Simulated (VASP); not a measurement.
Method: PBEsol GGA, VASP's PBE PAW potentials (set 64) (plane waves; VASP 6.6.1).

Input for VASP

KPOINTS:
```
k-points along high-symmetry lines
10
Line-mode
Reciprocal
  0.000000   0.000000   0.000000 ! GAMMA
  0.500000   0.000000   0.000000 ! M

  0.500000   0.000000   0.000000 ! M
  0.333333   0.333333   0.000000 ! K

  0.333333   0.333333   0.000000 ! K
  0.000000   0.000000   0.000000 ! GAMMA

  0.000000   0.000000   0.000000 ! GAMMA
  0.000000   0.000000   0.500000 ! A

  0.000000   0.000000   0.500000 ! A
  0.500000   0.000000   0.500000 ! L

  0.500000   0.000000   0.500000 ! L
  0.333333   0.333333   0.500000 ! H

  0.333333   0.333333   0.500000 ! H
  0.000000   0.000000   0.500000 ! A

  0.500000   0.000000   0.500000 ! L
  0.500000   0.000000   0.000000 ! M

  0.333333   0.333333   0.500000 ! H
  0.333333   0.333333   0.000000 ! K
```

**INCAR**
```
SYSTEM = MnO
PREC = Accurate
ENCUT = 520
EDIFF = 1E-7
NELM = 100
ALGO = Normal
LREAL = .FALSE.
LASPH = .TRUE.
ISMEAR = 0
SIGMA = 0.05
GGA = PS
LMAXMIX = 4
ISPIN = 2
MAGMOM = 4.4 4.4 0.2 0.2
LORBIT = 11
LWAVE = .FALSE.
LCHARG = .FALSE.
ICHARG = 11
```

### POSCAR
```
MnO
1
    3.3911555699     0.0000000191    -0.0000000000
   -1.6955772523     2.9368263995    -0.0000000000
    0.0000000000     0.0000000000     5.3432785006
Mn O
2 2
Direct
  0.6666670000   0.3333330000   0.0059194620
  0.3333330000   0.6666670000   0.5059194620
  0.6666670000   0.3333330000   0.6192805380
  0.3333330000   0.6666670000   0.1192805380
```

POTCAR, in this order: Mn_pv O (PBE.64 set). Program: vasp_std. Read from the step before: CHGCAR.

The resulting files:

### OUTCAR
```
 ion  position               nearest neighbor table
   1  0.667  0.333  0.006-   4 2.05   4 2.05   4 2.05   3 2.07
   2  0.333  0.667  0.506-   3 2.05   3 2.05   3 2.05   4 2.07
   3  0.667  0.333  0.619-   2 2.05   2 2.05   2 2.05   1 2.07
   4  0.333  0.667  0.119-   1 2.05   1 2.05   1 2.05   2 2.07
  LATTYP: Found a hexagonal cell.
 ALAT       =     3.3911555699
 C/A-ratio  =     1.5756512464
 Subroutine PRICEL returns:
 Original cell was already a primitive cell.
 Subroutine GETGRP returns: Found 12 space group operations
The static configuration has the point symmetry C_3v.
 The point group associated with its full space group is C_6v.
The dynamic configuration has the point symmetry C_3v.
The overall configuration has the point symmetry C_3v.
 Subroutine INISYM returns: Found 12 space group operations
   k-points           NKPTS =     90   k-points in BZ     NKDIM =     90   number of bands    NBANDS=     28
   number of dos      NEDOS =    301   number of ions     NIONS =      4
   total plane-waves  NPLWV =  31360
   dimension x,y,z NGX =    28 NGY =   28 NGZ =   40
   dimension x,y,z NGXF=    56 NGYF=   56 NGZF=   80
   ions per type =               2   2
   PREC   = accura    normal or accurate (medium, high low for compatibility)
   ISTART =      0    job   : 0-new  1-cont  2-samecut
   ICHARG =     11    charge: 1-file 2-atom 10-const
   ISPIN  =      2    spin polarized calculation?
   LNONCOLLINEAR =      F non collinear calculations
   LSORBIT =      F    spin-orbit coupling
   INIWAV =      1    electr: 0-lowe 1-rand  2-diag
   ENCUT  =  520.0 eV  38.22 Ry    6.18 a.u.   6.31  6.31  9.93*2*pi/ulx,y,z
   NELM   =    100;   NELMIN=  2; NELMDL= -5     # of ELM steps
   EDIFF  = 0.1E-06   stopping-criterion for ELM
   LREAL  =      F    real-space projection
   NLSPLINE    = F    spline interpolate recip. space projectors
   LMAXMIX     =    4 max onsite mixed and CHGCAR
   VOSKOWN=      0    Vosko Wilk Nusair interpolation
   EDIFFG = 0.1E-05   stopping-criterion for IOM
   NSW    =      0    number of steps for IOM
   NBLOCK =      1;   KBLOCK =      1    inner block; outer block
   IBRION =     -1    ionic relax: 0-MD 1-quasi-New 2-CG
...
```

OSZICAR:
```
       N       E                     dE             d eps       ncg     rms          rms(c)
DAV:   1     0.421573884465E+03    0.42157E+03   -0.22164E+04 10128   0.162E+03
DAV:   2     0.628811742177E+00   -0.42095E+03   -0.39773E+03 10500   0.458E+02
DAV:   3    -0.334642016624E+02   -0.34093E+02   -0.32924E+02 11104   0.136E+02
DAV:   4    -0.341984488883E+02   -0.73425E+00   -0.73200E+00 10896   0.206E+01
DAV:   5    -0.342064005073E+02   -0.79516E-02   -0.79512E-02 10800   0.235E+00
DAV:   6    -0.342065970877E+02   -0.19658E-03   -0.19658E-03 10884   0.359E-01
DAV:   7    -0.342066046909E+02   -0.76032E-05   -0.76028E-05 10904   0.665E-02
DAV:   8    -0.342066050366E+02   -0.34573E-06   -0.34642E-06 10168   0.137E-02
DAV:   9    -0.342066050539E+02   -0.17309E-07   -0.16740E-07  7972   0.297E-03
   1 F= -.34206605E+02 E0= -.34205667E+02  d E =-.187546E-02  mag=     9.9985
```

### OUTCAR
```



 magnetization (x)

# of ion       s       p       d       tot
------------------------------------------
    1        0.037   0.059   4.260   4.356
    2        0.037   0.059   4.260   4.356
    3        0.021   0.168   0.000   0.189
    4        0.021   0.168   0.000   0.189
--------------------------------------------------
tot          0.116   0.454   8.520   9.089
```
(Selected blocks of OUTCAR.)

### OUTCAR
```
 val. band max:        5.7259383813   @ k =   0.0370   0.0370   0.0000

 cond. band min:       5.7504586157   @ k =   0.0000   0.0000   0.1667



 spin component 1

 k-point     1 :       0.0000    0.0000    0.0000
  band No.  band energies     occupation
      1     -44.7608      1.00000
      2     -44.7245      1.00000
      3     -44.7185      1.00000
      4     -44.7184      1.00000
      5     -44.7123      1.00000
      6     -44.7123      1.00000
      7     -14.2368      1.00000
      8     -13.7109      1.00000
      9      -1.4077      1.00000
     10      -0.6483      1.00000
     11      -0.6483      1.00000
     12      -0.4443      1.00000
     13      -0.4443      1.00000
     14      -0.3901      1.00000
     15       2.5540      1.00000
     16       2.5540      1.00000
     17       3.0872      1.00000
     18       3.0872      1.00000
     19       3.2650      1.00000
     20       4.1499      1.00000
     21       5.0100      1.00000
     22       5.0100      1.00000
     23       5.3637      1.00000
     24       5.8078      0.01086
     25       5.8078      0.01085
     26       9.2761      0.00000
     27      11.1149      0.00000
     28      16.9346      0.00000

 k-point     2 :       0.0556    0.0000    0.0000
  band No.  band energies     occupation
      1     -44.7605      1.00000
      2     -44.7247      1.00000
      3     -44.7191      1.00000
      4     -44.7187      1.00000
      5     -44.7130      1.00000
      6     -44.7124      1.00000
      7     -14.2240      1.00000
      8     -13.7058      1.00000
      9      -1.3833      1.00000
     10      -0.6987      1.00000
     11      -0.6354      1.00000
     12      -0.4613      1.00000
     13      -0.4294      1.00000
     14      -0.3772      1.00000
     15       2.5326      1.00000
     16       2.5498      1.00000
     17       3.0773      1.00000
     18       3.0918      1.00000
     19       3.2711      1.00000
...
```

The density is held fixed in this step, so its total energy and stress have no physical meaning. The moments were started parallel, and other spin orders were not tried in this run. In this parallel order the bands are metallic: the printed "val. band max" and "cond. band min" are only the sampled levels just below and above the Fermi level, not the edges of a gap.

The structure was generated: MnO was put into the wurtzite type (P6_3mc), which need not be its known phase. It was relaxed first, which changed the volume by +6 %.
